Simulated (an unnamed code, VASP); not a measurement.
# Zr2CO2: VASP beside the unnamed code, part 2 of 3

Wanted: the spread between two codes on one cell, functional and k mesh. The structure shown is the start of the unnamed-code relaxation below; VASP solves that cell, so the two are compared at the walk's first step.

VASP 6.6.1 and the unnamed code.

So far: The structure; the unnamed code: relaxation, LDA.

## (3) VASP: single point, LDA, start cell, pair 1

Level of this step: LDA; plane waves and PAW (C, Zr_sv, O) (VASP).

The same cell, functional (in two slightly different forms), mesh and smearing now go to VASP, with its own data sets.

Lines of VASP's logs that name or quote its potential files are left out.

Input file INCAR:

```
SYSTEM = Zr2CO2
PREC = Accurate
ENCUT = 520
EDIFF = 1E-06
NELM = 120
ISMEAR = -1
SIGMA = 0.02
LREAL = .FALSE.
ALGO = Normal
GGA = PW92
NBANDS = 50
LASPH = .TRUE.
LORBIT = 11
LWAVE = .FALSE.
LCHARG = .FALSE.
ISIF = 2
LDIPOL = .TRUE.
IDIPOL = 3
DIPOL = 0.5 0.5 0.5
LVHAR = .TRUE.
GGA_COMPAT = .FALSE.
EFERMI = MIDGAP
NELMDL = -8
KPAR = 2
```

Input file POSCAR:

```
Zr2CO2
1.0
    3.3100000000      0.0000000000      0.0000000000
   -1.6550000000      2.8665440000      0.0000000000
    0.0000000000      0.0000000000     50.6000000000
C Zr O
2 4 4
Direct
    0.0000000000      0.0000000000      0.4288537549
    0.3333333333      0.6666666667      0.5711462451
    0.3333333333      0.6666666667      0.4545454545
    0.6666666667      0.3333333333      0.4031620553
    0.0000000000      0.0000000000      0.5968379447
    0.6666666667      0.3333333333      0.5454545455
    0.6666666667      0.3333333333      0.4733201581
    0.3333333333      0.6666666667      0.3843873518
    0.6666666667      0.3333333333      0.6156126482
    0.0000000000      0.0000000000      0.5266798419
```

Input file KPOINTS:

```
Automatic mesh
0
Gamma
9 9 1
0 0 0
```

The projector-augmented-wave data sets are C, Zr_sv and O (LDA family, release 64).

On the command line:

```bash
$ mpirun -np 2 vasp_std
```

Numbers of over 12 decimals in the logs are rounded to 6 here.

Log:

```text
[banner, memory and clock lines left out]
running    2 mpi-ranks, on    1 nodes
 distrk:  each k-point on    1 cores,    2 groups
 distr:  one band on    1 cores,    1 groups

 POSCAR found type information on POSCAR C ZrO
 POSCAR found :  3 types and      10 ions
|                                                                             |
|               ----> ADVICE to this user running VASP <----                  |
|                                                                             |
|     You enforced a specific xc type in the INCAR file but a different       |
|     [... a line on the potential file left out ...]
|     I HOPE YOU KNOW WHAT YOU ARE DOING!                                     |
|                                                                             |

 LDA part: xc-table for (Slater(with rela. corr.)+PW92), standard interpolation
|                                                                             |
|           W    W    AA    RRRRR   N    N  II  N    N   GGGG   !!!           |
|           W    W   A  A   R    R  NN   N  II  NN   N  G    G  !!!           |
|           W    W  A    A  R    R  N N  N  II  N N  N  G       !!!           |
|           W WW W  AAAAAA  RRRRR   N  N N  II  N  N N  G  GGG   !            |
|           WW  WW  A    A  R   R   N   NN  II  N   NN  G    G                |
|           W    W  A    A  R    R  N    N  II  N    N   GGGG   !!!           |
|                                                                             |
|     One of the lattice vectors is very long (>50 A), but AMIN is rather     |
|     large. This can spoil convergence since charge sloshing might occur     |
|     along the long lattice vector. If problems with convergence are         |
|     observed, try to decrease AMIN to a smaller value (e.g. 0.01).          |
|     Note: This warning only applies if the self-consistency cycle is        |
|     used.                                                                   |
|                                                                             |

 POSCAR, INCAR and KPOINTS ok, starting setup
 FFT: planning ... GRIDC
 FFT: planning ... GRID_SOFT
 FFT: planning ... GRID
 WAVECAR not read
 entering main loop
       N       E                     dE             d eps       ncg     rms          rms(c)
DAV:   1     0.829443384961E+03    0.82944E+03   -0.38950E+04  1456   0.134E+03
DAV:   2    -0.166243369891E+02   -0.84607E+03   -0.82278E+03  1568   0.383E+02
DAV:   3    -0.113812386719E+03   -0.97188E+02   -0.96013E+02  1584   0.117E+02
DAV:   4    -0.121792485371E+03   -0.79801E+01   -0.79663E+01  2072   0.319E+01
DAV:   5    -0.122276338786E+03   -0.48385E+00   -0.48378E+00  1856   0.593E+00
DAV:   6    -0.122282441534E+03   -0.61027E-02   -0.61020E-02  1792   0.824E-01
DAV:   7    -0.122282695635E+03   -0.25410E-03   -0.25409E-03  1784   0.157E-01
DAV:   8    -0.122282706297E+03   -0.10661E-04   -0.10661E-04  1784   0.306E-02    0.479E+01
DAV:   9    -0.103268585713E+03    0.19014E+02   -0.10992E+02  1424   0.435E+01    0.203E+01
DAV:  10    -0.102929860259E+03    0.33873E+00   -0.13717E+01  1580   0.166E+01    0.108E+01
DAV:  11    -0.102649638143E+03    0.28022E+00   -0.19870E+00  1588   0.710E+00    0.181E+00
DAV:  12    -0.102633438886E+03    0.16199E-01   -0.23418E-01  1550   0.247E+00    0.792E-01
DAV:  13    -0.102634844933E+03   -0.14060E-02   -0.66771E-02  1630   0.131E+00    0.400E-01
DAV:  14    -0.102631525173E+03    0.33198E-02   -0.16315E-02  1558   0.569E-01    0.104E-01
[...]
DAV:  22    -0.102633435288E+03   -0.11586E-03   -0.34186E-06  1128   0.578E-03    0.235E-03
DAV:  23    -0.102633534404E+03   -0.99116E-04   -0.36402E-06  1102   0.442E-03    0.133E-03
DAV:  24    -0.102633571294E+03   -0.36890E-04   -0.12442E-06  1032   0.317E-03    0.919E-04
DAV:  25    -0.102633591668E+03   -0.20374E-04   -0.61017E-07   904   0.196E-03    0.592E-04
DAV:  26    -0.102633604416E+03   -0.12748E-04   -0.50292E-07   932   0.147E-03    0.273E-04
DAV:  27    -0.102633609207E+03   -0.47909E-05   -0.15643E-07   780   0.971E-04    0.218E-04
DAV:  28    -0.102633612341E+03   -0.31340E-05   -0.11278E-07   806   0.737E-04    0.122E-04
DAV:  29    -0.102633613182E+03   -0.84160E-06   -0.34520E-08   732   0.468E-04
   1 F= -.10263361E+03 E0= -.10263361E+03  d E =-.169829E-11
```

Hardware: 2 MPI ranks of Intel Xeon Platinum 8481C at 2.70GHz (Sapphire Rapids), shared host.

From OUTCAR (step 3):

```text
ion  position               nearest neighbor table
   1  0.000  0.000  0.429-   4 2.31   3 2.31   4 2.31   3 2.31   4 2.31   3 2.31
   2  0.333  0.667  0.571-   6 2.31   5 2.31   5 2.31   6 2.31   5 2.31   6 2.31
   3  0.333  0.667  0.455-   7 2.13   7 2.13   7 2.13   1 2.31   1 2.31   1 2.31   4 3.23   4 3.23
                             4 3.23
   4  0.667  0.333  0.403-   8 2.13   8 2.13   8 2.13   1 2.31   1 2.31   1 2.31   3 3.23   3 3.23
                             3 3.23
   5  0.000  0.000  0.597-   9 2.13   9 2.13   9 2.13   2 2.31   2 2.31   2 2.31   6 3.23   6 3.23
                             6 3.23
   6  0.667  0.333  0.545-  10 2.13  10 2.13  10 2.13   2 2.31   2 2.31   2 2.31   5 3.23   5 3.23
                             5 3.23
   7  0.667  0.333  0.473-   3 2.13   3 2.13   3 2.13
   8  0.333  0.667  0.384-   4 2.13   4 2.13   4 2.13
   9  0.667  0.333  0.616-   5 2.13   5 2.13   5 2.13
  10  0.000  0.000  0.527-   6 2.13   6 2.13   6 2.13

  LATTYP: Found a hexagonal cell.
 ALAT       =     3.3100000000
 C/A-ratio  =    15.2870090634

 Subroutine GETGRP returns: Found  6 space group operations
 (whereof  6 operations were pure point group operations)

The static configuration has the point symmetry C_3v.

 Found     12 irreducible k-points:

   k-points           NKPTS =     12   k-points in BZ     NKDIM =     12   number of bands    NBANDS=     50

   dimension x,y,z NGX =    28 NGY =   28 NGZ =  378
   dimension x,y,z NGXF=    56 NGYF=   56 NGZF=  756

   ENCUT  =  520.0 eV  38.22 Ry    6.18 a.u.   6.15  6.15 94.08*2*pi/ulx,y,z

   NELECT =      80.0000    total number of electrons

 k-points in reciprocal lattice and weights: Automatic mesh
   0.00000000  0.00000000  0.00000000       0.012
   0.11111111  0.00000000  0.00000000       0.074
   0.22222222  0.00000000  0.00000000       0.074
   0.33333333  0.00000000  0.00000000       0.074
   0.44444444  0.00000000  0.00000000       0.074
   0.11111111  0.11111111  0.00000000       0.074
   0.22222222  0.11111111  0.00000000       0.148
   0.33333333  0.11111111  0.00000000       0.148
   0.44444444  0.11111111  0.00000000       0.074
   0.22222222  0.22222222  0.00000000       0.074
   0.33333333  0.22222222  0.00000000       0.148
   0.33333333  0.33333333  0.00000000       0.025

 dipolmoment           0.000000      0.000000      0.006899 electrons x Angstroem

 average (electrostatic) potential at core
       1 -59.7975       2 -59.6638       3 -85.6167       4 -85.6153       5 -85.4835
       6 -85.4837       7 -78.5587       8 -78.5496       9 -78.4180      10 -78.4246

 E-fermi :  -2.2919

 k-point     1 :       0.0000    0.0000    0.0000
  band No.  band energies     occupation
    ...
     36      -3.3747      2.00000
     37      -2.9210      2.00000
     38      -2.9210      2.00000
     39      -2.7883      2.00000
     40      -2.7883      2.00000
     41      -1.0291      0.00000
     42      -1.0291      0.00000
     43      -0.8977      0.00000
     44      -0.8977      0.00000
     45      -0.2696      0.00000
    ...

 k-point     2 :       0.1111    0.0000    0.0000
  band No.  band energies     occupation
    ...
     36      -3.6442      2.00000
     37      -3.4584      2.00000
     38      -3.3277      2.00000
     39      -3.2313      2.00000
     40      -3.1945      2.00000
     41      -1.0093      0.00000
     42      -0.8758      0.00000
     43      -0.5113      0.00000
     44      -0.3795      0.00000
     45      -0.1347      0.00000
    ...

 k-point     3 :       0.2222    0.0000    0.0000
  band No.  band energies     occupation
    ...
     36      -4.5924      2.00000
     37      -3.8348      2.00000
     38      -3.7020      2.00000
     39      -3.4668      2.00000
     40      -3.3278      2.00000
     41      -1.3835      0.00000
     42      -1.2454      0.00000
     43       0.2384      0.00000
     44       0.3708      0.00000
     45       0.5388      0.00000
    ...

  Total       -6.6958968     -6.6958964      4.3099532     -0.0000000      0.0000000     -0.0000000
  in kB      -22.3450953    -22.3450939     14.3828852     -0.0000000      0.0000000     -0.0000000
  external PRESSURE =     -10.1024347 kB  Pullay stress =       0.0000000 kB

  energy-cutoff  :      520.00
  volume of cell :      480.11
      direct lattice vectors                 reciprocal lattice vectors
     3.310000000  0.000000000  0.000000000     0.302114804  0.174426068  0.000000000
    -1.655000000  2.866544000  0.000000000     0.000000000  0.348852137  0.000000000
     0.000000000  0.000000000 50.600000000     0.000000000  0.000000000  0.019762846

 POSITION                                       TOTAL-FORCE (eV/Angst)
 -----------------------------------------------------------------------------------
      0.00000      0.00000     21.70000        -0.000000      0.000000     -0.000939
     -0.00000      1.91103     28.90000        -0.000000      0.000000     -0.000746
     -0.00000      1.91103     23.00000         0.000000     -0.000000      2.541080
      1.65500      0.95551     20.40000        -0.000000      0.000000     -2.488517
      0.00000      0.00000     30.20000        -0.000000      0.000000      2.489881
      1.65500      0.95551     27.60000        -0.000000      0.000000     -2.579483
      1.65500      0.95551     23.95000        -0.000000      0.000000     -0.831585
     -0.00000      1.91103     19.45000         0.000000     -0.000000      0.894903
      1.65500      0.95551     31.15000         0.000000     -0.000000     -0.895706
      0.00000      0.00000     26.65000        -0.000000     -0.000000      0.871112
 -----------------------------------------------------------------------------------
    total drift:                               -0.000000      0.000000      0.000415

  FREE ENERGIE OF THE ION-ELECTRON SYSTEM (eV)
  ---------------------------------------------------
  free  energy   TOTEN  =      -102.6336131821 eV

  energy  without entropy=     -102.6336131821  energy(sigma->0) =     -102.63361318

 vacuum level on the upper side and lower side of the slab         3.683         3.552

 total charge
# of ion       s       p       d       tot
------------------------------------------
    1        0.870   1.561   0.000   2.431
    2        0.870   1.561   0.000   2.431
    3        2.187   6.063   1.543   9.793
    4        2.187   6.063   1.545   9.795
    5        2.187   6.063   1.545   9.795
    6        2.187   6.063   1.543   9.793
    7        1.561   3.435   0.000   4.996
    8        1.560   3.436   0.000   4.996
    9        1.560   3.436   0.000   4.996
   10        1.561   3.435   0.000   4.996
--------------------------------------------------
tot         16.728  41.114   6.177  64.019

[... 3 further parts left out ...]
```

## (4) Comparison

Known differences besides the potentials themselves: the unnamed code cuts the interaction across the vacuum, VASP repeats the sheet with a dipole correction (LDIPOL); the cutoff is 420 eV in the unnamed code and 520 eV in VASP; VASP's log shows a relativistic correction to its local exchange, the unnamed code's none. Total energies have different zeros and are not compared.

Forces (eV/Å; atoms numbered as in POSCAR):

| atom | unnamed code x, y, z | VASP x, y, z |
| --- | --- | --- |
| C1 | 0.000, 0.000, 0.000 | 0.000, 0.000, -0.001 |
| C2 | 0.000, 0.000, -0.001 | 0.000, 0.000, -0.001 |
| Zr3 | 0.000, 0.000, 2.547 | 0.000, 0.000, 2.541 |
| Zr4 | 0.000, 0.000, -2.494 | 0.000, 0.000, -2.489 |
| Zr5 | 0.000, 0.000, 2.495 | 0.000, 0.000, 2.490 |
| Zr6 | 0.000, 0.000, -2.585 | 0.000, 0.000, -2.579 |
| O7 | 0.000, 0.000, -0.863 | 0.000, 0.000, -0.832 |
| O8 | 0.000, 0.000, 0.927 | 0.000, 0.000, 0.895 |
| O9 | 0.000, 0.000, -0.928 | 0.000, 0.000, -0.896 |
| O10 | 0.000, 0.000, 0.901 | 0.000, 0.000, 0.871 |

The forces differ by 12 meV/Å r.m.s., which is 1.2 % of the r.m.s. force of 0.976 eV/Å (both taken over all components). Where the cell holds vacuum, a pressure given here is an average over it and none of the material.

## (5) the unnamed code: relaxation, LDA

The two programs are compared at the cell with which this relaxation starts, whose forces are those of its first step.

The structure compared here is the start of the unnamed-code relaxation; VASP solves that cell, so the two are compared at the walk's first step.

Input file input.yaml:

```yaml
crystal:
  lattice:
    - [3.31, 0.0, 0.0]
    - [-1.655, 2.8665440865, 0.0]
    - [0.0, 0.0, 50.6]
  atoms:
    - { symbol: C, position: [0.0, 0.0, 0.4288537549] }
    - { symbol: Zr, position: [0.3333333333, 0.6666666667, 0.4545454545] }
    - { symbol: Zr, position: [0.6666666667, 0.3333333333, 0.4031620553] }
    - { symbol: O, position: [0.6666666667, 0.3333333333, 0.4733201581] }
    - { symbol: O, position: [0.3333333333, 0.6666666667, 0.3843873518] }
    - { symbol: C, position: [0.0, 0.0, 0.5711462451] }
    - { symbol: Zr, position: [0.3333333333, 0.6666666667, 0.5968379447] }
    - { symbol: Zr, position: [0.6666666667, 0.3333333333, 0.5454545455] }
    - { symbol: O, position: [0.6666666667, 0.3333333333, 0.6156126482] }
    - { symbol: O, position: [0.3333333333, 0.6666666667, 0.5266798419] }
  periodic: [true, true, false]
kpoints:
  mp_grid: { grid: [9, 9, 1] }
hamiltonian:
  xc: lda
  pseudopotentials: { kind: paw, paw: { folder: soft_1 }, xc_functional: pbe }
scf:
  occupations: { method: fermi_dirac, width: 0.02 }
relax:
  f_tol: 0.01
  max_steps: 100
  cell: {}
output:
  write_density: true
  write_potential: true
  elf: true
  volumetric_format: npy
```

On the command line:

```bash
$ dft run input.yaml --threads 8 --pin off --max-ram 17510MiB --backend cpu --events-out ev --progress --plain --runs-dir out
```

Log:

```text
[...]
Crystal: 10 atoms, lattice volume = 480.106 Å³
Basis set: ecut = 420 eV, 9529 PW (Γ)
Bands: 50, of which v1, the nominal top of the filled ones, is band 40 counted from 1 (39 counted from 0)
Symmetry: 12 space group operations
[...]
k-points: 12 of 81
[...]
- { symbol: Zr, position: [0.666667, 0.333333, 0.414122] }
    - { symbol: O, position: [0.666667, 0.333333, 0.484763] }
    - { symbol: O, position: [0.333333, 0.666667, 0.396936] }
    - { symbol: C, position: [-2.433312594733203e-17, 0, 0.558730] }
    - { symbol: Zr, position: [0.333333, 0.666667, 0.585878] }
    - { symbol: Zr, position: [0.666667, 0.333333, 0.531533] }
    - { symbol: O, position: [0.666667, 0.333333, 0.603064] }
    - { symbol: O, position: [0.333333, 0.666667, 0.515237] }
[key lines of the parts left out:]
SCF converged after 7 iterations
Free energy (F): -19029.965913 eV
Fermi energy:    -5.037683 eV
P = ½ c Tr σ = 0.0122 N/m
```

The job ended after 30 s (8 threads of Arm Neoverse V2, shared host; peak memory 1.5 GiB).

## (6) VASP: single point, LDA, start cell, pair 2

The same cell, functional (in two slightly different forms), mesh and smearing now go to VASP, with its own data sets.

INCAR is that of step 3.

Input file POSCAR:

```
Zr2CO2
1.0
    3.3100000000      0.0000000000      0.0000000000
   -1.6550000000      2.8665440000      0.0000000000
    0.0000000000      0.0000000000     50.6000000000
C Zr O
2 4 4
Direct
    0.0000000000      0.0000000000      0.4288537549
    0.0000000000      0.0000000000      0.5711462451
    0.3333333333      0.6666666667      0.4545454545
    0.6666666667      0.3333333333      0.4031620553
    0.3333333333      0.6666666667      0.5968379447
    0.6666666667      0.3333333333      0.5454545455
    0.6666666667      0.3333333333      0.4733201581
    0.3333333333      0.6666666667      0.3843873518
    0.6666666667      0.3333333333      0.6156126482
    0.3333333333      0.6666666667      0.5266798419
```

KPOINTS is that of step 3.

On the command line:

```bash
$ mpirun -np 2 vasp_std
```

Log:

```text
[banner, memory and clock lines left out]
running    2 mpi-ranks, on    1 nodes
[...]
[... a notice as in an earlier step ...]

 LDA part: xc-table for (Slater(with rela. corr.)+PW92), standard interpolation
 [... a notice as in an earlier step ...]

 POSCAR, INCAR and KPOINTS ok, starting setup
[...]
entering main loop
       N       E                     dE             d eps       ncg     rms          rms(c)
DAV:   1     0.837062479321E+03    0.83706E+03   -0.38864E+04  1448   0.134E+03
DAV:   2    -0.186929256730E+02   -0.85576E+03   -0.83230E+03  1620   0.384E+02
DAV:   3    -0.114013200569E+03   -0.95320E+02   -0.94192E+02  1608   0.117E+02
DAV:   4    -0.121813572245E+03   -0.78004E+01   -0.77883E+01  2070   0.317E+01
[...]
DAV:  27    -0.102657989203E+03   -0.19289E-05   -0.62829E-08   716   0.705E-04    0.108E-04
DAV:  28    -0.102657990660E+03   -0.14575E-05   -0.33606E-08   700   0.468E-04    0.840E-05
DAV:  29    -0.102657991000E+03   -0.33987E-06   -0.10761E-08   684   0.291E-04
   1 F= -.10265799E+03 E0= -.10265799E+03  d E =-.860482E-12
```

From OUTCAR (step 6):

```text
  Total       -6.5749907     -6.5749903      4.0715256      0.0000000      0.0000000      0.0000000
  in kB      -21.9416156    -21.9416143     13.5872207      0.0000000      0.0000000      0.0000000
  external PRESSURE =     -10.0986698 kB  Pullay stress =       0.0000000 kB

 POSITION                                       TOTAL-FORCE (eV/Angst)
 -----------------------------------------------------------------------------------
      0.00000      0.00000     21.70000        -0.000000     -0.000000      0.000588
      0.00000      0.00000     28.90000        -0.000000      0.000000     -0.000588
     -0.00000      1.91103     23.00000        -0.000000      0.000000      2.608042
      1.65500      0.95551     20.40000         0.000000      0.000000     -2.490810
     -0.00000      1.91103     30.20000        -0.000000     -0.000000      2.490810
      1.65500      0.95551     27.60000        -0.000000     -0.000000     -2.608042
      1.65500      0.95551     23.95000         0.000000     -0.000000     -0.841254
     -0.00000      1.91103     19.45000         0.000000     -0.000000      0.895508
      1.65500      0.95551     31.15000        -0.000000     -0.000000     -0.895508
     -0.00000      1.91103     26.65000        -0.000000      0.000000      0.841254
 -----------------------------------------------------------------------------------
    total drift:                               -0.000000      0.000000     -0.000000

  FREE ENERGIE OF THE ION-ELECTRON SYSTEM (eV)
  ---------------------------------------------------
  free  energy   TOTEN  =      -102.6579910002 eV

  energy  without entropy=     -102.6579910002  energy(sigma->0) =     -102.65799100

[... 2 parts as in an earlier step ...]

[... 1 further part left out ...]
[key lines of the parts left out:]
E-fermi :  -2.3347
```

## (7) Side by side

Forces (eV/Å; atoms numbered as in POSCAR):

| atom | unnamed code x, y, z | VASP x, y, z |
| --- | --- | --- |
| C1 | 0.000, 0.000, 0.001 | 0.000, 0.000, 0.001 |
| C2 | 0.000, 0.000, -0.001 | 0.000, 0.000, -0.001 |
| Zr3 | 0.000, 0.000, 2.614 | 0.000, 0.000, 2.608 |
| Zr4 | 0.000, 0.000, -2.496 | 0.000, 0.000, -2.491 |
| Zr5 | 0.000, 0.000, 2.496 | 0.000, 0.000, 2.491 |
| Zr6 | 0.000, 0.000, -2.614 | 0.000, 0.000, -2.608 |
| O7 | 0.000, 0.000, -0.872 | 0.000, 0.000, -0.841 |
| O8 | 0.000, 0.000, 0.928 | 0.000, 0.000, 0.896 |
| O9 | 0.000, 0.000, -0.928 | 0.000, 0.000, -0.896 |
| O10 | 0.000, 0.000, 0.872 | 0.000, 0.000, 0.841 |

The forces differ by 12 meV/Å r.m.s., which is 1.2 % of the r.m.s. force of 0.984 eV/Å (both taken over all components). Where the cell holds vacuum, a pressure given here is an average over it and none of the material.

(Part 2 of 3 ends here.)

[Lines on the potential files, build, host, timing and source positions are cut from VASP's logs without a mark.]

[Logs are printed without paths, hosts, clocks, repeated set-up lines and the standing remarks that a program may print on its own settings, such as how far it seeks lower states.]

[Hosts, paths, dates, database ids (printed as entryN), source tags and the programs' standing remarks are cut or masked in the printed files.]

[VASP runs that did not converge can be left out without a line of their own.]
